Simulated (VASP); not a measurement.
Data:

```xyz
2
Lattice="0.0000 3.2543 3.2543 3.2543 0.0000 3.2543 3.2543 3.2543 0.0000" Properties=species:S:1:pos:R:3 pbc="T T T"
Rb     0.0000     0.0000     0.0000
Cl     3.2543     3.2543     3.2543
```

Calculation: LDA (Ceperley-Alder, Perdew-Zunger), VASP's LDA PAW potentials (set 64) (plane waves; VASP). Settings: 520 eV cut-off, 7×7×7 Γ-centred mesh, Gaussian smearing of 0.050 eV, potentials Rb_sv Cl.

The job: RbCl (rock salt), 2 atoms, LDA, static run, 520 eV, 7×7×7 Γ-centred mesh. Roughly how much core time does it take on a busy server core?

About 10 core-seconds (one run on a shared machine, a rough figure). It had 20 irreducible k-points, 12 bands, up to 1875 plane waves and 13 electronic steps.

The compound is RbCl in the rock salt structure. This cell is one point of a volume scan, at 1.06 of the reference volume.
